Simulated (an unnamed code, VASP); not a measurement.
# CdF2 in two plane-wave programs

One calculation is typed for both programs; each brings its own data sets and cutoff. How far apart do they land? The cell is taken from a series of runs on this material, whose earlier steps may have relaxed, scaled, displaced or heated it; both programs get it as it stands.

Main program and level: unnamed code; plane waves, with VASP 6.6.1 beside it; zone-centre phonons at PBE.

### 1. The starting structure

The cell holds 3 atoms: 1 Cd and 2 F. Its edges and angles: a = 3.589 Å, b = 3.589 Å, c = 27.600 Å, α = 90.0°, β = 90.0°, γ = 120.0°. Vacuum lies along c.

Structure file:

```xyz
3
Lattice="3.5893 0.0000 0.0000 -1.7946 3.1084 0.0000 0.0000 0.0000 27.6000" Properties=species:S:1:pos:R:3
Cd    0.0000    0.0000   10.0000
F     0.0000    2.0723   10.9716
F     1.7946    1.0361    9.0284
```

### 2. VASP: zone-centre phonons, PBE

Second derivatives magnify differences that forces hide, and they need a tight electronic threshold.

Lines of VASP's logs that name or quote its potential files are left out.

INCAR

```
SYSTEM = CdF2
PREC = Accurate
ENCUT = 600
EDIFF = 1E-08
NELM = 120
ISMEAR = 0
SIGMA = 0.01
LREAL = .FALSE.
ALGO = Normal
GGA = PE
NBANDS = 19
LORBIT = 11
LWAVE = .FALSE.
LCHARG = .FALSE.
ISIF = 2
IBRION = 8
LASPH = .TRUE.
GGA_COMPAT = .FALSE.
EFERMI = MIDGAP
NELMDL = -8
KPAR = 2
```

POSCAR

```
CdF2
1.0
    3.5892701606      0.0000000000      0.0000000000
   -1.7946350803      3.1083991402      0.0000000000
    0.0000000000      0.0000000000     27.6000000000
Cd F
1 2
Direct
    0.0000000000      0.0000000000      0.3623188406
    0.3333333333      0.6666666667      0.3975222523
    0.6666666667      0.3333333333      0.3271154289
```

KPOINTS

```
Automatic mesh
0
Gamma
9 9 1
0 0 0
```

The projector-augmented-wave data sets are Cd and F (PBE family, release 64).

Started as:

```console
mpirun -np 2 vasp_std
```

Numbers of over 12 decimals in the logs are rounded to 6 here.

Output:

```text
[banner, memory and clock lines left out]
running    2 mpi-ranks, on    1 nodes
 distrk:  each k-point on    1 cores,    2 groups
 distr:  one band on    1 cores,    1 groups

 POSCAR found type information on POSCAR CdF
 POSCAR found :  2 types and       3 ions
 LDA part: xc-table for (Slater+PW92), standard interpolation
 POSCAR, INCAR and KPOINTS ok, starting setup
 FFT: planning ... GRIDC
 FFT: planning ... GRID_SOFT
 FFT: planning ... GRID
 WAVECAR not read
 entering main loop
       N       E                     dE             d eps       ncg     rms          rms(c)
DAV:   1     0.266452430596E+03    0.26645E+03   -0.10277E+04   464   0.112E+03
DAV:   2     0.259373921427E+02   -0.24052E+03   -0.22953E+03   640   0.267E+02
DAV:   3    -0.117945556312E+02   -0.37732E+02   -0.36752E+02   537   0.118E+02
DAV:   4    -0.126147131338E+02   -0.82016E+00   -0.81965E+00   532   0.193E+01
DAV:   5    -0.126200382200E+02   -0.53251E-02   -0.53250E-02   531   0.150E+00
DAV:   6    -0.126200974032E+02   -0.59183E-04   -0.59183E-04   538   0.148E-01
DAV:   7    -0.126200984792E+02   -0.10759E-05   -0.10758E-05   543   0.170E-02
DAV:   8    -0.126200985028E+02   -0.23598E-07   -0.23638E-07   538   0.229E-03    0.102E+01
DAV:   9    -0.106847142099E+02    0.19354E+01   -0.75575E+00   644   0.433E+01    0.729E+00
DAV:  10    -0.107144997599E+02   -0.29786E-01   -0.89447E-01   477   0.901E+00    0.466E+00
DAV:  11    -0.106948299358E+02    0.19670E-01   -0.28774E-01   536   0.453E+00    0.108E+00
DAV:  12    -0.106775771056E+02    0.17253E-01   -0.78818E-02   502   0.277E+00    0.159E-01
DAV:  13    -0.106784580046E+02   -0.88090E-03   -0.57020E-03   498   0.837E-01    0.168E-01
DAV:  14    -0.106786395139E+02   -0.18151E-03   -0.48058E-04   546   0.231E-01    0.675E-02
[...]
DAV:  23    -0.106791038081E+02   -0.46996E-06   -0.53035E-08   441   0.101E-03    0.160E-04
DAV:  24    -0.106791041198E+02   -0.31179E-06   -0.11918E-08   432   0.725E-04    0.232E-04
DAV:  25    -0.106791044959E+02   -0.37610E-06   -0.96998E-09   397   0.622E-04    0.699E-05
DAV:  26    -0.106791045633E+02   -0.67338E-07   -0.52344E-10   443   0.226E-04    0.874E-05
DAV:  27    -0.106791046393E+02   -0.76053E-07   -0.70228E-10   418   0.279E-04    0.184E-05
DAV:  28    -0.106791046546E+02   -0.15267E-07    0.83529E-11   459   0.793E-05    0.138E-05
DAV:  29    -0.106791046695E+02   -0.14899E-07    0.95303E-11   383   0.479E-05    0.713E-06
DAV:  30    -0.106791046723E+02   -0.28472E-08    0.16183E-10   427   0.250E-05
   1 F= -.10679105E+02 E0= -.10679105E+02  d E =0.000000E+00
 Linear response reoptimize wavefunctions to high precision
DAV:   1    -0.106791046725E+02   -0.18053E-09    0.16734E-10   378   0.112E-05
DAV:   2    -0.106791046726E+02   -0.63665E-10    0.16864E-10   439   0.209E-06
 Linear response DOF=           4
 Linear response progress:
  Degree of freedom:   1/  4
       N       E                     dE             d eps       ncg     rms          rms(c)
RMM:   1    -0.436038070167E+00   -0.43604E+00   -0.23346E-01  1670   0.319E+00
RMM:   2    -0.433371788655E+00    0.26663E-02   -0.74405E-03  1504   0.551E-01    0.135E-01
RMM:   3    -0.432449166605E+00    0.92262E-03   -0.36837E-04  1468   0.119E-01    0.661E-02
RMM:   4    -0.431742737548E+00    0.70643E-03   -0.12992E-04  1592   0.775E-02    0.175E-02
RMM:   5    -0.431536211433E+00    0.20653E-03   -0.76208E-06  1623   0.223E-02    0.489E-03
RMM:   6    -0.431538716224E+00   -0.25048E-05   -0.69067E-07  1686   0.569E-03    0.806E-04
RMM:   7    -0.431539920461E+00   -0.12042E-05   -0.35608E-08  1686   0.138E-03    0.299E-04
RMM:   8    -0.431538615927E+00    0.13045E-05    0.42078E-09  1735   0.330E-04    0.493E-05
RMM:   9    -0.431537852625E+00    0.76330E-06    0.22282E-08  1624   0.142E-04    0.132E-05
RMM:  10    -0.431537897445E+00   -0.44820E-07    0.41990E-08  1716   0.302E-05    0.316E-06
RMM:  11    -0.431537904156E+00   -0.67106E-08    0.13243E-08  1710   0.183E-05    0.156E-06
 first order change of Fermi-energy  -0.87911E-05
 force on displaced ion       1 direction 1 :  -6.969   0.000   0.000
 Linear response progress:
  Degree of freedom:   2/  4
       N       E                     dE             d eps       ncg     rms          rms(c)
RMM:   1    -0.463563228920E+00   -0.46356E+00   -0.23996E-01   900   0.314E+00
RMM:   2    -0.461542475123E+00    0.20208E-02   -0.40645E-03   754   0.458E-01    0.127E-01
RMM:   3    -0.460111134370E+00    0.14313E-02   -0.55912E-04   855   0.154E-01    0.776E-02
RMM:   4    -0.459361392313E+00    0.74974E-03   -0.18029E-04   855   0.932E-02    0.388E-02
RMM:   5    -0.458681475455E+00    0.67992E-03   -0.19959E-04   864   0.808E-02    0.137E-02
RMM:   6    -0.458664834751E+00    0.16641E-04   -0.62022E-05   851   0.388E-02    0.538E-03
RMM:   7    -0.458750212279E+00   -0.85378E-04   -0.87721E-06   862   0.141E-02    0.311E-03
RMM:   8    -0.458763994542E+00   -0.13782E-04   -0.41619E-06   877   0.800E-03    0.143E-03
RMM:   9    -0.458771685848E+00   -0.76913E-05   -0.46639E-06   897   0.736E-03    0.507E-04
RMM:  10    -0.458769935741E+00    0.17501E-05   -0.73367E-07   883   0.262E-03    0.335E-04
RMM:  11    -0.458770729461E+00   -0.79372E-06   -0.37336E-07   891   0.176E-03    0.153E-04
RMM:  12    -0.458770510087E+00    0.21937E-06   -0.87050E-08   885   0.706E-04    0.923E-05
RMM:  13    -0.458770660071E+00   -0.14998E-06   -0.16607E-07   897   0.541E-04    0.415E-05
RMM:  14    -0.458770803525E+00   -0.14345E-06   -0.51166E-07   887   0.250E-04    0.209E-05
RMM:  15    -0.458770895171E+00   -0.91646E-07   -0.24057E-07   883   0.147E-04    0.126E-05
RMM:  16    -0.458770849962E+00    0.45209E-07   -0.16629E-07   885   0.140E-04    0.348E-06
RMM:  17    -0.458770825305E+00    0.24657E-07   -0.11683E-07   854   0.475E-05    0.205E-06
RMM:  18    -0.458770842057E+00   -0.16752E-07   -0.38460E-08   810   0.390E-05    0.512E-07
RMM:  19    -0.458770836535E+00    0.55211E-08   -0.44076E-08   784   0.220E-05    0.281E-07
 first order change of Fermi-energy  -0.69072E-03
 force on displaced ion       1 direction 3 :   0.000   0.000  -9.008
 Linear response progress:
  Degree of freedom:   3/  4
       N       E                     dE             d eps       ncg     rms          rms(c)
RMM:   1    -0.530632043315E+00   -0.53063E+00    0.70963E-01  3205   0.474E+00
RMM:   2    -0.528462560922E+00    0.21695E-02   -0.76549E-03  2404   0.669E-01    0.145E-01
RMM:   3    -0.529623469955E+00   -0.11609E-02   -0.40752E-04  2185   0.141E-01    0.829E-02
RMM:   4    -0.531050542596E+00   -0.14271E-02   -0.20967E-04  2370   0.987E-02    0.119E-02
RMM:   5    -0.531042772222E+00    0.77704E-05   -0.99468E-06  2626   0.169E-02    0.414E-03
RMM:   6    -0.530985734963E+00    0.57037E-04   -0.68034E-07  2577   0.575E-03    0.676E-04
RMM:   7    -0.530997449328E+00   -0.11714E-04   -0.59253E-08  2741   0.142E-03    0.347E-04
RMM:   9    -0.530999975751E+00    0.63387E-07   -0.21932E-08  2831   0.922E-05    0.234E-05
 first order change of Fermi-energy  -0.10092E-03
 force on displaced ion       2 direction 1 :  -3.647   0.000  -0.000
 Linear response progress:
  Degree of freedom:   4/  4
       N       E                     dE             d eps       ncg     rms          rms(c)
RMM:   1    -0.564839904239E+00   -0.56484E+00    0.61148E-01   891   0.459E+00
RMM:   2    -0.560285963694E+00    0.45539E-02   -0.82781E-03   705   0.690E-01    0.162E-01
RMM:   3    -0.561206446367E+00   -0.92048E-03   -0.62197E-04   801   0.166E-01    0.898E-02
RMM:   4    -0.562135620375E+00   -0.92917E-03   -0.22817E-04   756   0.941E-02    0.158E-02
RMM:   5    -0.562241263953E+00   -0.10564E-03   -0.34920E-05   845   0.305E-02    0.754E-03
RMM:   6    -0.562198966574E+00    0.42297E-04   -0.61015E-06   809   0.130E-02    0.400E-03
RMM:   7    -0.562103518388E+00    0.95448E-04   -0.26686E-06   837   0.802E-03    0.200E-03
RMM:   8    -0.562055586804E+00    0.47932E-04   -0.12699E-06   844   0.449E-03    0.116E-03
RMM:   9    -0.562038413178E+00    0.17174E-04   -0.18602E-06   883   0.525E-03    0.672E-04
RMM:  10    -0.562036009555E+00    0.24036E-05   -0.80408E-07   890   0.303E-03    0.387E-04
RMM:  11    -0.562027540878E+00    0.84687E-05   -0.38144E-07   877   0.197E-03    0.185E-04
RMM:  12    -0.562026577583E+00    0.96329E-06   -0.39070E-08   884   0.572E-04    0.121E-04
RMM:  13    -0.562024910822E+00    0.16668E-05   -0.64065E-08   901   0.817E-04    0.596E-05
RMM:  14    -0.562024823407E+00    0.87415E-07    0.63613E-09   895   0.218E-04    0.435E-05
RMM:  15    -0.562024215568E+00    0.60784E-06    0.59336E-08   899   0.334E-04    0.150E-05
RMM:  16    -0.562024019680E+00    0.19589E-06    0.18790E-07   889   0.106E-04    0.104E-05
RMM:  17    -0.562023991330E+00    0.28350E-07    0.14333E-09   897   0.126E-04    0.380E-06
RMM:  18    -0.562023921342E+00    0.69988E-07    0.63057E-08   892   0.668E-05    0.321E-06
RMM:  19    -0.562023929652E+00   -0.83099E-08    0.52678E-09   861   0.423E-05    0.138E-06
 first order change of Fermi-energy  -0.20681E+01
 force on displaced ion       2 direction 3 :   0.000   0.000  -5.044
 Linear response finished
```

OUTCAR, selected parts (step 2):

```text
ion  position               nearest neighbor table
   1  0.000  0.000  0.362-   3 2.29   2 2.29   3 2.29   2 2.29   3 2.29   2 2.29
   2  0.333  0.667  0.398-   1 2.29   1 2.29   1 2.29
   3  0.667  0.333  0.327-   1 2.29   1 2.29   1 2.29

  LATTYP: Found a hexagonal cell.
 ALAT       =     3.5892701606
 C/A-ratio  =     7.6895855606

 Subroutine GETGRP returns: Found 12 space group operations
 (whereof  6 operations were pure point group operations)

The static configuration has the point symmetry C_3v.
 The point group associated with its full space group is D_3d.

 Found     12 irreducible k-points:

   k-points           NKPTS =     12   k-points in BZ     NKDIM =     12   number of bands    NBANDS=     19

   dimension x,y,z NGX =    30 NGY =   30 NGZ =  224
   dimension x,y,z NGXF=    60 NGYF=   60 NGZF=  448

   ENCUT  =  600.0 eV  44.10 Ry    6.64 a.u.   7.17  7.17 55.12*2*pi/ulx,y,z

   NELECT =      26.0000    total number of electrons

 k-points in reciprocal lattice and weights: Automatic mesh
   0.00000000  0.00000000  0.00000000       0.012
   0.11111111 -0.00000000  0.00000000       0.074
   0.22222222 -0.00000000  0.00000000       0.074
   0.33333333  0.00000000  0.00000000       0.074
   0.44444444 -0.00000000  0.00000000       0.074
   0.11111111  0.11111111  0.00000000       0.074
   0.22222222  0.11111111  0.00000000       0.148
   0.33333333  0.11111111  0.00000000       0.148
   0.44444444  0.11111111  0.00000000       0.074
   0.22222222  0.22222222  0.00000000       0.074
   0.33333333  0.22222222  0.00000000       0.148
   0.33333333  0.33333333  0.00000000       0.025

 average (electrostatic) potential at core
       1 -45.6301       2 -84.1073       3 -84.1073

  Total       -0.2113561     -0.2113561     -0.0043457      0.0000000      0.0000000      0.0000000
  in kB       -1.0996979     -1.0996979     -0.0226108      0.0000000      0.0000000      0.0000000
  external PRESSURE =      -0.7406689 kB  Pullay stress =       0.0000000 kB

  energy-cutoff  :      600.00
  volume of cell :      307.93
      direct lattice vectors                 reciprocal lattice vectors
     3.589270161  0.000000000  0.000000000     0.278608172  0.160854503  0.000000000
    -1.794635080  3.108399140  0.000000000     0.000000000  0.321709007  0.000000000
     0.000000000  0.000000000 27.600000000     0.000000000  0.000000000  0.036231884

 POSITION                                       TOTAL-FORCE (eV/Angst)
 -----------------------------------------------------------------------------------
      0.00000      0.00000     10.00000         0.000000     -0.000000     -0.000000
     -0.00000      2.07227     10.97161        -0.000000      0.000000      0.059494
      1.79464      1.03613      9.02839         0.000000      0.000000     -0.059494
 -----------------------------------------------------------------------------------
    total drift:                               -0.000000      0.000000     -0.000054

 Eigenvectors and eigenvalues of the dynamical matrix
 ----------------------------------------------------

   1 f  =    8.800639 THz    55.296045 2PiTHz  293.557717 cm-1    36.396502 meV
             X         Y         Z           dx          dy          dz
      0.000000  0.000000 10.000000     0.000000   -0.000000   -0.502872
     -0.000000  2.072266 10.971614    -0.000000    0.000000    0.611195
      1.794635  1.036133  9.028386    -0.000000    0.000000    0.611195

   2 f  =    8.480446 THz    53.284214 2PiTHz  282.877234 cm-1    35.072291 meV
             X         Y         Z           dx          dy          dz
      0.000000  0.000000 10.000000     0.000000   -0.000000   -0.000000
     -0.000000  2.072266 10.971614    -0.000000    0.000000    0.707107
      1.794635  1.036133  9.028386    -0.000000    0.000000   -0.707107

   3 f  =    7.734507 THz    48.597344 2PiTHz  257.995399 cm-1    31.987338 meV
             X         Y         Z           dx          dy          dz
      0.000000  0.000000 10.000000     0.000008    0.503261   -0.000000
     -0.000000  2.072266 10.971614    -0.000010   -0.611035    0.000000
      1.794635  1.036133  9.028386    -0.000010   -0.611035   -0.000000

   4 f  =    7.734507 THz    48.597344 2PiTHz  257.995399 cm-1    31.987338 meV
             X         Y         Z           dx          dy          dz
      0.000000  0.000000 10.000000    -0.503261    0.000008    0.000000
     -0.000000  2.072266 10.971614     0.611035   -0.000010    0.000000
      1.794635  1.036133  9.028386     0.611035   -0.000010    0.000000

   5 f  =    7.011590 THz    44.055118 2PiTHz  233.881462 cm-1    28.997593 meV
             X         Y         Z           dx          dy          dz
      0.000000  0.000000 10.000000    -0.000000   -0.000000   -0.000000
     -0.000000  2.072266 10.971614    -0.000003   -0.707107   -0.000000
      1.794635  1.036133  9.028386     0.000003    0.707107   -0.000000

   6 f  =    7.011590 THz    44.055118 2PiTHz  233.881462 cm-1    28.997593 meV
             X         Y         Z           dx          dy          dz
      0.000000  0.000000 10.000000     0.000000    0.000000    0.000000
     -0.000000  2.072266 10.971614     0.707107   -0.000003   -0.000000
      1.794635  1.036133  9.028386    -0.707107    0.000003    0.000000

   7 f/i=    0.002623 THz     0.016481 2PiTHz    0.087497 cm-1     0.010848 meV
             X         Y         Z           dx          dy          dz
      0.000000  0.000000 10.000000     0.000000    0.000000   -0.864361
     -0.000000  2.072266 10.971614     0.000000    0.000000   -0.355584
      1.794635  1.036133  9.028386     0.000000    0.000000   -0.355584

   8 f/i=    0.005787 THz     0.036360 2PiTHz    0.193027 cm-1     0.023932 meV
             X         Y         Z           dx          dy          dz
      0.000000  0.000000 10.000000     0.354312    0.788157    0.000000
     -0.000000  2.072266 10.971614     0.145909    0.324571    0.000000
      1.794635  1.036133  9.028386     0.145909    0.324571    0.000000

   9 f/i=    0.005787 THz     0.036360 2PiTHz    0.193027 cm-1     0.023932 meV
             X         Y         Z           dx          dy          dz
      0.000000  0.000000 10.000000    -0.788157    0.354312    0.000000
     -0.000000  2.072266 10.971614    -0.324571    0.145909    0.000000
      1.794635  1.036133  9.028386    -0.324571    0.145909    0.000000

 ELASTIC MODULI CONTR FROM IONIC RELAXATION (kBar)
 Direction    XX          YY          ZZ          XY          YZ          ZX
 --------------------------------------------------------------------------------
 XX         -82.0960    -78.2493    -65.7101     -0.0000      9.1732      0.0000
 YY         -78.2493    -82.0960    -65.7101      0.0000     -9.1732     -0.0000
 ZZ         -65.7101    -65.7101    -53.8566      0.0000      0.0000     -0.0000
 XY          -0.0000      0.0000      0.0000     -1.9233      0.0000      8.1419
 YZ           9.1732     -9.1732      0.0000      0.0000    -43.7514     -0.0000
 ZX           0.0000     -0.0000     -0.0000      8.1419     -0.0000    -34.4672
 --------------------------------------------------------------------------------
```

(Part 1 of 2 ends here.)

[Lines on the potential files, build, host, timing and source positions are cut from VASP's logs without a mark.]

[Logs are printed without paths, hosts, clocks, repeated set-up lines and the standing remarks that a program may print on its own settings, such as how far it seeks lower states.]

[Hosts, paths, dates, database ids (printed as entryN), source tags and the programs' standing remarks are cut or masked in the printed files.]
